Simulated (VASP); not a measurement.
OSZICAR of a VASP run on NbN (rock salt):

File OSZICAR:
```
       N       E                     dE             d eps       ncg     rms          rms(c)
DAV:   1     0.191757511859E+03    0.19176E+03   -0.11535E+04  2712   0.168E+03
DAV:   2    -0.125061063127E+02   -0.20426E+03   -0.19755E+03  3058   0.545E+02
DAV:   3    -0.244187236909E+02   -0.11913E+02   -0.11414E+02  3785   0.113E+02
DAV:   4    -0.251264633415E+02   -0.70774E+00   -0.70312E+00  4249   0.272E+01
DAV:   5    -0.251505214267E+02   -0.24058E-01   -0.24045E-01  3935   0.392E+00    0.130E+01
DAV:   6    -0.220438488979E+02    0.31067E+01   -0.14244E+01  4448   0.388E+01    0.463E+00
DAV:   7    -0.219181432900E+02    0.12571E+00   -0.69092E-01  3735   0.978E+00    0.287E+00
DAV:   8    -0.219007646069E+02    0.17379E-01   -0.18478E-01  3673   0.451E+00    0.722E-01
DAV:   9    -0.218976528297E+02    0.31118E-02   -0.39324E-02  3888   0.205E+00    0.470E-01
DAV:  10    -0.218973716949E+02    0.28113E-03   -0.29563E-03  3673   0.705E-01    0.114E-01
DAV:  11    -0.218973114923E+02    0.60203E-04   -0.47419E-04  3649   0.223E-01    0.297E-02
DAV:  12    -0.218973122632E+02   -0.77093E-06   -0.22526E-05  3959   0.664E-02    0.849E-03
DAV:  13    -0.218973123184E+02   -0.55200E-07   -0.15056E-06  2356   0.149E-02
   1 F= -.21252236E+02 E0= -.21251996E+02  d E =-.212522E+02
```

Q: Which electronic solver shows in the log?

A: It is blocked Davidson (ALGO = Normal, or the opening steps of other solvers). The INCAR had ALGO = Normal.

Q: Can the final energy be trusted as converged?

A: The calculation finished and met its thresholds. It stopped with EDIFF = 1E-6, NELM = 100, NSW = 40 and EDIFFG = -0.02 after 1 ionic step (PBEsol GGA, plane waves, VASP's PBE PAW potentials (set 64)).

The compound is NbN in the rock salt structure, the cubic δ form, which competes with hexagonal ones. It was relaxed first under an external pressure of 5 GPa, which this run keeps (PSTRESS = 50), so F on the last line is an enthalpy with the pV term (-21.252 eV), while the electronic steps end at the energy without it (-21.897 eV). VASP warned that the highest band is occupied, so more bands are needed.
